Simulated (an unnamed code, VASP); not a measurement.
## Cross-check of SiTe2 between VASP and the unnamed code

Aim: how closely do two programs agree when they are given the same cell, functional and k mesh? The cell is taken from a series of runs on this material, whose earlier steps may have relaxed, scaled, displaced or heated it; both programs get it as it stands.

Calculated with the unnamed code; plane waves, with VASP 6.6.1 beside it; PBEsol.

## (1) The starting structure

The cell holds 3 atoms: 1 Si and 2 Te. Its edges and angles: a = 3.739 Å, b = 3.739 Å, c = 30.424 Å, α = 90.0°, β = 90.0°, γ = 120.0°. Vacuum lies along c.

## (2) VASP: zone-centre phonons, PBEsol

Second derivatives magnify differences that forces hide, and they need a tight electronic threshold.

Lines of VASP's logs that name or quote its potential files are left out.

The input, INCAR:

```
SYSTEM = SiTe2
PREC = Accurate
ENCUT = 500
EDIFF = 1E-08
NELM = 120
ISMEAR = 1
SIGMA = 0.15
LREAL = .FALSE.
ALGO = Normal
GGA = PS
NBANDS = 14
LORBIT = 11
LWAVE = .FALSE.
LCHARG = .FALSE.
ISIF = 2
IBRION = 8
LASPH = .TRUE.
GGA_COMPAT = .FALSE.
NELMDL = -8
KPAR = 2
```

The input, POSCAR:

```
SiTe2
1.0
    3.7394202481      0.0000000000      0.0000000000
   -1.8697101240      3.2384329303      0.0000000000
    0.0000000000      0.0000000000     30.4240000000
Si Te
1 2
Direct
    0.0000000000      0.0000000000      0.3286878780
    0.3333333333      0.6666666667      0.3818116381
    0.6666666667      0.3333333333      0.2755641180
```

The input, KPOINTS:

```
Automatic mesh
0
Gamma
15 15 1
0 0 0
```

PAW data sets: Si and Te (PBE family, release 64).

Command:

```sh
> mpirun -np 2 vasp_std
```

Numbers of over 12 decimals in the logs are rounded to 6 here.

The log of the run:

```text
[banner, memory and clock lines left out]
running    2 mpi-ranks, on    1 nodes
 distrk:  each k-point on    1 cores,    2 groups
 distr:  one band on    1 cores,    1 groups

 POSCAR found type information on POSCAR SiTe
 POSCAR found :  2 types and       3 ions
|                                                                             |
|               ----> ADVICE to this user running VASP <----                  |
|                                                                             |
|     You enforced a specific xc type in the INCAR file but a different       |
|     [... a line on the potential file left out ...]
|     I HOPE YOU KNOW WHAT YOU ARE DOING!                                     |
|                                                                             |

 LDA part: xc-table for (Slater+PW92), standard interpolation
 POSCAR, INCAR and KPOINTS ok, starting setup
 FFT: planning ... GRIDC
 FFT: planning ... GRID_SOFT
 FFT: planning ... GRID
 WAVECAR not read
 entering main loop
       N       E                     dE             d eps       ncg     rms          rms(c)
DAV:   1     0.105035357976E+03    0.10504E+03   -0.42534E+03   756   0.730E+02
DAV:   2    -0.258445089496E+01   -0.10762E+03   -0.10034E+03  1272   0.124E+02
DAV:   3    -0.124805433489E+02   -0.98961E+01   -0.97470E+01  1036   0.477E+01
DAV:   4    -0.127759973127E+02   -0.29545E+00   -0.29472E+00  1002   0.102E+01
DAV:   5    -0.127867230647E+02   -0.10726E-01   -0.10725E-01  1212   0.209E+00
DAV:   6    -0.127868418327E+02   -0.11877E-03   -0.11877E-03  1090   0.184E-01
DAV:   7    -0.127868474950E+02   -0.56623E-05   -0.56623E-05  1208   0.364E-02
DAV:   8    -0.127868476268E+02   -0.13174E-06   -0.13199E-06  1152   0.405E-03    0.961E+00
DAV:   9    -0.126931992293E+02    0.93648E-01   -0.79270E-02   984   0.188E+00    0.525E+00
DAV:  10    -0.126620786113E+02    0.31121E-01   -0.67653E-02  1002   0.148E+00    0.484E-01
DAV:  11    -0.126616782329E+02    0.40038E-03   -0.75180E-03   996   0.544E-01    0.310E-01
DAV:  12    -0.126615611754E+02    0.11706E-03   -0.78252E-04  1196   0.165E-01    0.160E-01
DAV:  13    -0.126612567095E+02    0.30447E-03   -0.58122E-04   984   0.132E-01    0.136E-01
DAV:  14    -0.126613782044E+02   -0.12149E-03   -0.68422E-05   936   0.531E-02    0.324E-02
[...]
DAV:  22    -0.126617500669E+02   -0.46356E-05   -0.16502E-07   948   0.118E-03    0.482E-04
DAV:  23    -0.126617520209E+02   -0.19540E-05   -0.25896E-08   968   0.558E-04    0.335E-04
DAV:  24    -0.126617534489E+02   -0.14280E-05   -0.19561E-08   858   0.399E-04    0.386E-04
DAV:  25    -0.126617537949E+02   -0.34595E-06   -0.31329E-10   804   0.133E-04    0.174E-04
DAV:  26    -0.126617541203E+02   -0.32543E-06   -0.23560E-09   720   0.172E-04    0.945E-05
DAV:  27    -0.126617541609E+02   -0.40577E-07    0.44011E-10   786   0.663E-05    0.707E-05
DAV:  28    -0.126617541780E+02   -0.17126E-07    0.68491E-10   696   0.365E-05    0.387E-05
DAV:  29    -0.126617541825E+02   -0.45450E-08    0.72090E-10   738   0.214E-05
   1 F= -.12661754E+02 E0= -.12661472E+02  d E =-.845978E-03
 Linear response reoptimize wavefunctions to high precision
DAV:   1    -0.126617541840E+02   -0.14363E-08    0.74306E-10   678   0.112E-05
DAV:   2    -0.126617541839E+02    0.35925E-10    0.74274E-10   786   0.541E-06
 Linear response DOF=           4
 Linear response progress:
  Degree of freedom:   1/  4
       N       E                     dE             d eps       ncg     rms          rms(c)
RMM:   1    -0.189506732519E-01   -0.18951E-01    0.12524E-02  4356   0.842E-01
RMM:   2    -0.165071907824E-01    0.24435E-02   -0.14208E-03  2880   0.213E-01    0.977E-02
RMM:   3    -0.165398145523E-01   -0.32624E-04   -0.72251E-05  2910   0.523E-02    0.551E-02
RMM:   4    -0.166132843848E-01   -0.73470E-04   -0.29771E-05  2886   0.284E-02    0.531E-03
RMM:   5    -0.166029538447E-01    0.10331E-04   -0.14032E-06  3081   0.733E-03    0.227E-03
RMM:   6    -0.165947490846E-01    0.82048E-05   -0.18402E-07  3160   0.224E-03    0.866E-04
RMM:   7    -0.165954553416E-01   -0.70626E-06   -0.59576E-09  3098   0.783E-04    0.270E-04
RMM:   8    -0.165960498703E-01   -0.59453E-06    0.35376E-09  3253   0.218E-04    0.591E-05
RMM:   9    -0.165961277494E-01   -0.77879E-07    0.21059E-10  3043   0.113E-04    0.405E-05
RMM:  10    -0.165961355944E-01   -0.78449E-08    0.23624E-09  3392   0.310E-05    0.516E-06
 first order change of Fermi-energy  -0.16951E-03
 force on displaced ion       1 direction 1 :  -4.060   0.000   0.000
 Linear response progress:
  Degree of freedom:   2/  4
       N       E                     dE             d eps       ncg     rms          rms(c)
RMM:   1    -0.348589694494E-01   -0.34859E-01    0.40454E-02  1959   0.983E-01
RMM:   2    -0.304638946712E-01    0.43951E-02   -0.26054E-03  1223   0.302E-01    0.165E-01
RMM:   3    -0.303976402955E-01    0.66254E-04   -0.17205E-04  1329   0.767E-02    0.810E-02
RMM:   4    -0.303749243561E-01    0.22716E-04   -0.59731E-05  1263   0.369E-02    0.274E-02
RMM:   5    -0.303717143793E-01    0.32100E-05   -0.79885E-06  1338   0.129E-02    0.933E-03
RMM:   6    -0.303795304589E-01   -0.78161E-05   -0.76940E-07  1323   0.530E-03    0.325E-03
RMM:   7    -0.303813088291E-01   -0.17784E-05   -0.15977E-07  1357   0.194E-03    0.376E-04
RMM:   8    -0.303813030955E-01    0.57336E-08   -0.10377E-08  1398   0.512E-04    0.286E-04
 first order change of Fermi-energy   0.29406E-03
 force on displaced ion       1 direction 3 :  -0.000   0.000  -8.750
 Linear response progress:
  Degree of freedom:   3/  4
       N       E                     dE             d eps       ncg     rms          rms(c)
RMM:   1    -0.409367962765E-01   -0.40937E-01    0.33351E-02  7619   0.104E+00
RMM:   2    -0.404622494415E-01    0.47455E-03   -0.20748E-03  5160   0.281E-01    0.710E-02
RMM:   3    -0.405237488419E-01   -0.61499E-04   -0.12984E-04  5156   0.682E-02    0.510E-02
RMM:   4    -0.405956291377E-01   -0.71880E-04   -0.21545E-05  5293   0.275E-02    0.142E-02
RMM:   5    -0.406207830601E-01   -0.25154E-04   -0.18198E-06  5509   0.878E-03    0.349E-03
RMM:   6    -0.406160052541E-01    0.47778E-05   -0.22329E-07  5558   0.259E-03    0.547E-04
RMM:   7    -0.406149309173E-01    0.10743E-05   -0.66345E-08  5854   0.754E-04    0.237E-04
RMM:   8    -0.406154356907E-01   -0.50477E-06   -0.79627E-08  5743   0.309E-04    0.578E-05
RMM:   9    -0.406155492984E-01   -0.11361E-06    0.74405E-08  5933   0.105E-04    0.243E-05
RMM:  10    -0.406155075478E-01    0.41751E-07    0.29278E-08  5744   0.435E-05    0.662E-06
RMM:  11    -0.406155237135E-01   -0.16166E-07   -0.52821E-09  5948   0.165E-05    0.367E-06
RMM:  12    -0.406155339000E-01   -0.10187E-07   -0.15579E-09  5892   0.622E-06    0.955E-07
RMM:  13    -0.406155369270E-01   -0.30269E-08   -0.21681E-10  4966   0.282E-06    0.333E-07
 first order change of Fermi-energy  -0.27502E-05
 force on displaced ion       2 direction 1 :  -2.627   0.003   0.003
 Linear response progress:
  Degree of freedom:   4/  4
       N       E                     dE             d eps       ncg     rms          rms(c)
RMM:   1    -0.817808748558E-01   -0.81781E-01    0.45713E-02  1811   0.111E+00
RMM:   2    -0.801579434647E-01    0.16229E-02   -0.27828E-03  1236   0.320E-01    0.998E-02
RMM:   3    -0.800589806587E-01    0.98963E-04   -0.22537E-04  1304   0.836E-02    0.734E-02
RMM:   4    -0.800012438294E-01    0.57737E-04   -0.44708E-05  1274   0.326E-02    0.382E-02
RMM:   5    -0.799803717763E-01    0.20872E-04   -0.17541E-05  1321   0.206E-02    0.114E-02
RMM:   6    -0.799819994582E-01   -0.16277E-05   -0.12740E-06  1315   0.612E-03    0.803E-03
RMM:   7    -0.799851879788E-01   -0.31885E-05   -0.30828E-07  1368   0.274E-03    0.141E-03
RMM:   8    -0.799859534904E-01   -0.76551E-06   -0.29556E-08  1345   0.922E-04    0.122E-03
RMM:   9    -0.799892349091E-01   -0.32814E-05   -0.11821E-07  1391   0.112E-03    0.585E-04
RMM:  10    -0.799896739139E-01   -0.43900E-06    0.38853E-09  1415   0.266E-04    0.294E-04
RMM:  11    -0.799921907745E-01   -0.25169E-05   -0.50351E-08  1394   0.650E-04    0.234E-04
RMM:  12    -0.799924359500E-01   -0.24518E-06    0.44847E-08  1474   0.179E-04    0.169E-04
RMM:  13    -0.799925768395E-01   -0.14089E-06   -0.72600E-08  1485   0.276E-04    0.263E-05
RMM:  14    -0.799926977521E-01   -0.12091E-06   -0.15689E-07  1501   0.122E-04    0.517E-05
RMM:  15    -0.799927206218E-01   -0.22870E-07    0.89898E-10  1486   0.109E-04    0.297E-05
RMM:  16    -0.799927388371E-01   -0.18215E-07   -0.27987E-08  1496   0.387E-05    0.125E-05
RMM:  17    -0.799927718950E-01   -0.33058E-07    0.49105E-09  1471   0.382E-05    0.674E-06
RMM:  18    -0.799927811873E-01   -0.92923E-08    0.98942E-09  1410   0.142E-05    0.620E-06
 first order change of Fermi-energy   0.94530E+00
 force on displaced ion       2 direction 3 :  -0.000   0.000  -7.367
 Linear response finished
```

Parts of OUTCAR (step 2):

```text
ion  position               nearest neighbor table
   1  0.000  0.000  0.329-   3 2.70   3 2.70   3 2.70   2 2.70   2 2.70   2 2.70
   2  0.333  0.667  0.382-   1 2.70   1 2.70   1 2.70
   3  0.667  0.333  0.276-   1 2.70   1 2.70   1 2.70

  LATTYP: Found a hexagonal cell.
 ALAT       =     3.7394202481
 C/A-ratio  =     8.1360205544

 Subroutine GETGRP returns: Found 12 space group operations
 (whereof  6 operations were pure point group operations)

The static configuration has the point symmetry C_3v.
 The point group associated with its full space group is D_3d.

 Found     27 irreducible k-points:

   k-points           NKPTS =     27   k-points in BZ     NKDIM =     27   number of bands    NBANDS=     14

   dimension x,y,z NGX =    28 NGY =   28 NGZ =  224
   dimension x,y,z NGXF=    56 NGYF=   56 NGZF=  448

   ENCUT  =  500.0 eV  36.75 Ry    6.06 a.u.   6.82  6.82 55.47*2*pi/ulx,y,z

   NELECT =      16.0000    total number of electrons

 k-points in reciprocal lattice and weights: Automatic mesh
   0.00000000  0.00000000  0.00000000       0.004
   0.06666667 -0.00000000  0.00000000       0.027
   0.13333333 -0.00000000  0.00000000       0.027
   0.20000000 -0.00000000  0.00000000       0.027
   0.26666667 -0.00000000  0.00000000       0.027
   0.33333333 -0.00000000  0.00000000       0.027
   0.40000000 -0.00000000  0.00000000       0.027
   0.46666667 -0.00000000  0.00000000       0.027
   0.06666667  0.06666667  0.00000000       0.027
[...]
0.33333333  0.26666667  0.00000000       0.053
   0.33333333  0.33333333  0.00000000       0.009

 average (electrostatic) potential at core
       1 -92.1902       2 -96.4286       3 -96.4286

  Total        0.0774626      0.0774626      0.1171365      0.0000000      0.0000000     -0.0000000
  in kB        0.3368582      0.3368582      0.5093863      0.0000000      0.0000000     -0.0000000
  external PRESSURE =       0.3943676 kB  Pullay stress =       0.0000000 kB

  energy-cutoff  :      500.00
  volume of cell :      368.43
      direct lattice vectors                 reciprocal lattice vectors
     3.739420248  0.000000000  0.000000000     0.267421133  0.154395663  0.000000000
    -1.869710124  3.238432930  0.000000000     0.000000000  0.308791326  0.000000000
     0.000000000  0.000000000 30.424000000     0.000000000  0.000000000  0.032868788

 POSITION                                       TOTAL-FORCE (eV/Angst)
 -----------------------------------------------------------------------------------
      0.00000      0.00000     10.00000         0.000000      0.000000      0.000000
     -0.00000      2.15896     11.61624         0.000000      0.000000      0.037382
      1.86971      1.07948      8.38376        -0.000000      0.000000     -0.037382
 -----------------------------------------------------------------------------------
    total drift:                               -0.000000      0.000000      0.000001

 Eigenvectors and eigenvalues of the dynamical matrix
 ----------------------------------------------------

   1 f  =    9.193859 THz    57.766723 2PiTHz  306.674140 cm-1    38.022730 meV
             X         Y         Z           dx          dy          dz
      0.000000  0.000000 10.000000     0.000000   -0.000000    0.949098
     -0.000000  2.158955 11.616237    -0.000000    0.000000   -0.222725
      1.869710  1.079478  8.383763    -0.000000   -0.000000   -0.222725

   2 f  =    6.264276 THz    39.359604 2PiTHz  208.953740 cm-1    25.906950 meV
             X         Y         Z           dx          dy          dz
      0.000000  0.000000 10.000000    -0.535427   -0.783382    0.000000
     -0.000000  2.158955 11.616237     0.125942    0.184266   -0.000000
      1.869710  1.079478  8.383763     0.125942    0.184266    0.000000

   3 f  =    6.264276 THz    39.359604 2PiTHz  208.953740 cm-1    25.906950 meV
             X         Y         Z           dx          dy          dz
      0.000000  0.000000 10.000000    -0.783382    0.535427    0.000000
     -0.000000  2.158955 11.616237     0.184266   -0.125942    0.000000
      1.869710  1.079478  8.383763     0.184266   -0.125942    0.000000

   4 f  =    4.453780 THz    27.983923 2PiTHz  148.562096 cm-1    18.419344 meV
             X         Y         Z           dx          dy          dz
      0.000000  0.000000 10.000000     0.000000    0.000000   -0.000000
     -0.000000  2.158955 11.616237    -0.000000    0.000000   -0.707107
      1.869710  1.079478  8.383763     0.000000   -0.000000    0.707107

   5 f  =    2.480300 THz    15.584187 2PiTHz   82.733916 cm-1    10.257694 meV
             X         Y         Z           dx          dy          dz
      0.000000  0.000000 10.000000    -0.000000   -0.000000    0.000000
     -0.000000  2.158955 11.616237     0.398990    0.583786    0.000000
      1.869710  1.079478  8.383763    -0.398990   -0.583786    0.000000

   6 f  =    2.480300 THz    15.584187 2PiTHz   82.733916 cm-1    10.257694 meV
             X         Y         Z           dx          dy          dz
      0.000000  0.000000 10.000000     0.000000    0.000000   -0.000000
     -0.000000  2.158955 11.616237    -0.583786    0.398990    0.000000
      1.869710  1.079478  8.383763     0.583786   -0.398990    0.000000

   7 f/i=    0.001117 THz     0.007020 2PiTHz    0.037268 cm-1     0.004621 meV
             X         Y         Z           dx          dy          dz
      0.000000  0.000000 10.000000     0.000000    0.000000   -0.314981
     -0.000000  2.158955 11.616237    -0.000000    0.000000   -0.671114
      1.869710  1.079478  8.383763     0.000000   -0.000000   -0.671114

   8 f/i=    0.005135 THz     0.032264 2PiTHz    0.171282 cm-1     0.021236 meV
             X         Y         Z           dx          dy          dz
      0.000000  0.000000 10.000000     0.099759    0.299465    0.000000
     -0.000000  2.158955 11.616237     0.212055    0.636567   -0.000000
      1.869710  1.079478  8.383763     0.212055    0.636567    0.000000

   9 f/i=    0.005135 THz     0.032264 2PiTHz    0.171282 cm-1     0.021236 meV
             X         Y         Z           dx          dy          dz
      0.000000  0.000000 10.000000    -0.299465    0.099759   -0.000000
     -0.000000  2.158955 11.616237    -0.636567    0.212055   -0.000000
      1.869710  1.079478  8.383763    -0.636567    0.212055    0.000000

 ELASTIC MODULI CONTR FROM IONIC RELAXATION (kBar)
 Direction    XX          YY          ZZ          XY          YZ          ZX
 --------------------------------------------------------------------------------
 XX         -24.3000    -13.3375    -66.3968     -0.0000     13.4554      0.0000
 YY         -13.3375    -24.3000    -66.3968     -0.0000    -13.4554     -0.0000
 ZZ         -66.3968    -66.3968   -234.2630     -0.0000      0.0000     -0.0000
 XY          -0.0000     -0.0000     -0.0000     -5.4812     -0.0000     22.3730
 YZ          13.4554    -13.4554      0.0000     -0.0000    -33.0304     -0.0000
 ZX           0.0000     -0.0000     -0.0000     22.3730     -0.0000    -91.3208
 --------------------------------------------------------------------------------
```

(Continued in part 2 of 2.)

[Lines on the potential files, build, host, timing and source positions are cut from VASP's logs without a mark.]

[Logs are printed without paths, hosts, clocks, repeated set-up lines and the standing remarks that a program may print on its own settings, such as how far it seeks lower states.]

[Hosts, paths, dates, database ids (printed as entryN), source tags and the programs' standing remarks are cut or masked in the printed files.]

[VASP runs that did not converge can be left out without a line of their own.]
